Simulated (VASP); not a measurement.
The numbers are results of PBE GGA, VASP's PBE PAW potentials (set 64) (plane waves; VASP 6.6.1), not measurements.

VASP ran on this input.

KPOINTS:
```
kpoints
0
Gamma
 9 9 9
```

INCAR:
```
SYSTEM = ZnSe
PREC = Accurate
ENCUT = 500
EDIFF = 1E-6
NELM = 100
ALGO = Normal
LREAL = .FALSE.
LASPH = .TRUE.
ISMEAR = 0
SIGMA = 0.05
GGA = PE
LMAXMIX = 4
LWAVE = .FALSE.
LCHARG = .FALSE.
IBRION = 2
ISIF = 3
NSW = 40
EDIFFG = -0.02
PSTRESS = 200
```

**POSCAR**
```
ZnSe
1
   -0.0000000000     2.6704770111     2.6704770111
    2.6704770111     0.0000000000     2.6704770111
    2.6704770111     2.6704770111     0.0000000000
Zn Se
1 1
Direct
  0.0000000000   1.0000000000   1.0000000000
  0.2500000000   0.2500000000   0.2500000000
```

POTCAR, in this order: Zn Se (PBE.64 set). Program: vasp_std.

Predict the energy per atom (σ→0, without the PV term) and the band gap (on the k-mesh).

```json
{
  "energy per atom (σ→0)": "-2.782 eV/atom",
  "band gap (on the k-mesh)": "2.06 eV"
}
```

**OSZICAR**
```
...
DAV:   7    -0.556432974288E+01    0.21401E-01   -0.27691E-01   970   0.547E+00    0.205E+00
DAV:   8    -0.556414552123E+01    0.18422E-03   -0.49376E-03  1277   0.100E+00    0.579E-01
DAV:   9    -0.556407881187E+01    0.66709E-04   -0.14624E-03   970   0.416E-01    0.663E-02
DAV:  10    -0.556415611154E+01   -0.77300E-04   -0.28544E-04  1263   0.217E-01    0.291E-02
DAV:  11    -0.556415668904E+01   -0.57750E-06   -0.49739E-05  1109   0.947E-02    0.778E-03
DAV:  12    -0.556415776627E+01   -0.10772E-05   -0.79374E-06  1045   0.252E-02    0.232E-03
DAV:  13    -0.556415784966E+01   -0.83397E-07   -0.53574E-07   685   0.887E-03
   1 F= -.80953646E+00 E0= -.80953646E+00  d E =-.809536E+00
```

The compound is ZnSe in the zinc blende structure. It was relaxed first under an external pressure of 20 GPa, where real ZnSe has already turned to the metallic rock salt structure; the run keeps the zinc blende phase, which is metastable there. With PSTRESS set, F and E0 in the last line of OSZICAR are the enthalpy of the cell, which includes the PV term; the DAV lines give the energy without it.
